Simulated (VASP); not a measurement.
Input of a VASP 6.6.1 run:

Contents of INCAR:

```
SYSTEM = CaBeBC
ALGO = Fast ; EDIFF = 1E-7
EDIFFG = -0.01 ; ENCUT = 900
GGA = PE ; IBRION = 2
ISIF = 3 ; ISMEAR = -1
LASPH = .TRUE. ; LCHARG = .FALSE.
LREAL = .FALSE. ; LWAVE = .FALSE.
NELM = 100 ; NSW = 60
PREC = Accurate ; SIGMA = 0.05
```

File KPOINTS:

```
k-points
0
G
  7 7 4
  0 0 0
```

POSCAR

```
CaBeBC
1.0
    3.3087300000      0.0000000000      0.0000000000
   -1.6543600000      2.8654400000      0.0000000000
    0.0000000000      0.0000000000      5.1304400000
Ca Be B C
1 1 1 1
Direct
    0.3333300000      0.6666700000      0.5285500000
    0.0000000000      0.0000000000      0.9787300000
    0.6666700000      0.3333300000      0.1480200000
    0.6666700000      0.3333300000      0.8683300000
```

Potentials or basis: VASP PAW PBE potentials, release 64 (Ca_sv_GW, Be_sv_GW, B_GW, C_GW).

Command:

```bash
$ cat potpaw_PBE.64/Ca_sv_GW/POTCAR potpaw_PBE.64/Be_sv_GW/POTCAR potpaw_PBE.64/B_GW/POTCAR potpaw_PBE.64/C_GW/POTCAR > POTCAR
$ mpirun -np 1 vasp_std > vasp.out
```

(1) Predict the space group after relaxing (to 0.05 Å).

(2) Predict the relaxed cell.

(3) Estimate the relaxed volume.

(4) What does it give for the band gap on the k mesh?

Answers

(1) P3m1 (No. 156).

(2) a = 3.307 Å, b = 3.307 Å, c = 5.125 Å, α = 90.00°, β = 90.00°, γ = 120.00°.

(3) 12.14 Å³/atom.

(4) none (metal or under the smearing width).

The PBE cell relaxation behind this (4 atoms in its input) took 6.2 min (wall time) on one MPI rank of AMD EPYC 9R45 (Zen 5). The host was shared with other jobs, which can slow a run.
